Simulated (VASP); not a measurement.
```
FePt
1.0
    2.72747     0.00000     0.00000
    0.00000     2.79409     0.00000
    0.00000     0.00000     3.67695
Fe Pt
1 1
Direct
  0.00000   0.00000   0.00000
  0.52826   0.50000   0.50000
```
Starting moments (μB, in the order of the record's atoms Fe Pt): 3.0 0.0.

The base run (VASP): PBE GGA, plane waves, VASP's PBE PAW potentials (set 64). Settings: 400 eV cut-off, 12×12×9 Γ-centred mesh, first-order Methfessel-Paxton smearing of 0.10 eV, potentials Fe Pt.

One setting is varied; ΔE counts from the base run. The base run took about 70 core-seconds. Times come from single runs on busy shared machines, so they are rough: good to a factor of about 2.

Pressures at a finite cut-off, here 400 eV, hold a Pulay part, which wasn't tested here.

```
setting                            cost over the base run  electronic steps  bands  ΔE (meV/atom)  pressure (GPa)
---------------------------------  ----------------------  ----------------  -----  -------------  --------------
ISPIN = 1, the spin start removed               about 1/3                13     13          394.8          -16.05
MAGMOM = 0 0                         within a factor of 2                14     13          394.8          -16.07
NUPDOWN = 3                          within a factor of 2                14     15           22.9           -2.42
NUPDOWN = 2                          within a factor of 2                15     15          195.3           -8.04
base run                                        reference                15     15            0.0            0.20
MAGMOM = 5.0 0.0                     within a factor of 2                15     16            0.0            0.20
NUPDOWN = 1                          within a factor of 2                18     15          343.6          -13.00
NUPDOWN = 0                          within a factor of 2                20     15          394.8          -16.11
MAGMOM = 0.6 0.0                     within a factor of 2                24     13          394.8          -16.10
```

Left out are runs that failed, have no time on record or changed the cell.

The compound is FePt in the L1_0 structure. The cell was not relaxed at this level, it is distorted from the ideal structure.
